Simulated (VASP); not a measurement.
VASP runs on TiTe (atoms displaced from the space group 186 structure) share one base input (PBE GGA, plane waves, VASP's PBE PAW potentials (set 64)) and change the settings named in each case.

INCAR:
```
# general
SYSTEM  = TiTe
PREC    = Accurate
ENCUT   = 300
LREAL   = .False.
LASPH   = .True.

# electronic loop
EDIFF   = 1E-6
NELM    = 100
ALGO    = Normal
LMAXMIX = 4

# smearing
ISMEAR  = -1
SIGMA   = 0.05

# functional
GGA     = PE

# ions
ISIF    = 2

# output
LWAVE   = .False.
LCHARG  = .False.
```

**POSCAR**
```
TiTe
1.0
  4.6409360000   0.0000000000   0.0000000000
 -2.3204680000   4.0191680000   0.0000000000
  0.0000000000   0.0000000000   7.6007810000
Ti Te
2 2
Cartesian
  2.3456381164   1.3253568205   0.0608214496
 -0.0044970670   2.7590543336   3.7833419482
  2.3040367661   1.2936455850   4.6877132747
 -0.0042418155   2.6602792609   0.9721398899
```

File KPOINTS:
```
Regular mesh
0
G
3 3 2
```

POTCAR, in this order: Ti_sv Te (PBE.64 set). Program: vasp_std.

| change | E(σ→0) (eV/atom) | pressure (GPa) | largest force (eV/Å) | −TS (eV) |
|---|---|---|---|---|
| base run | -5.4151 | -5.28 | 0.857 | -0.0941 |
| GGA = PS | -5.7427 | -7.06 | 0.813 | -0.0945 |
| GGA_COMPAT = .FALSE., LNONCOLLINEAR = .TRUE., LSORBIT = .TRUE., MAGMOM = 0.0 0.0 0.0 0.0 0.0 0.0 0.0 0.0 0.0 0.0 0.0 0.0, program vasp_ncl | -5.4641 | [?] | [?] | [?] |
| KPOINTS 2×2×1 Γ-centred mesh | -5.3723 | -5.24 | 0.965 | -0.1097 |

Question: What belongs in the gaps?

Answer: 
- GGA_COMPAT = .FALSE., LNONCOLLINEAR = .TRUE., LSORBIT = .TRUE., MAGMOM = 0.0 0.0 0.0 0.0 0.0 0.0 0.0 0.0 0.0 0.0 0.0 0.0, program vasp_ncl, pressure (GPa): -5.25
- GGA_COMPAT = .FALSE., LNONCOLLINEAR = .TRUE., LSORBIT = .TRUE., MAGMOM = 0.0 0.0 0.0 0.0 0.0 0.0 0.0 0.0 0.0 0.0 0.0 0.0, program vasp_ncl, largest force (eV/Å): 0.856
- GGA_COMPAT = .FALSE., LNONCOLLINEAR = .TRUE., LSORBIT = .TRUE., MAGMOM = 0.0 0.0 0.0 0.0 0.0 0.0 0.0 0.0 0.0 0.0 0.0 0.0, program vasp_ncl, −TS (eV): -0.0937

Energies of different potentials or functionals have different zeros.  Unless said otherwise, spin-orbit coupling is left out, though it shifts the bands of the heavy elements here. At 300 eV the pressure can carry a Pulay error.

Left out are runs that ran out of time, are held back, or changed the cell or the kind of run, fixed moments of cells without a moment, rows past the twelfth, gaps on odd meshes, pressures of charged cells and columns that move by less than the noise.

The structure was generated: TiTe was put into an ordered model structure, which need not be its known phase. The cell was not relaxed at this level, its atoms were moved at random. No magnetic state was tried: the runs leave out spin polarisation, and the spin-orbit run starts from zero moments. The partly filled Ti d shell may carry moments, which would change the energies, pressures and forces.
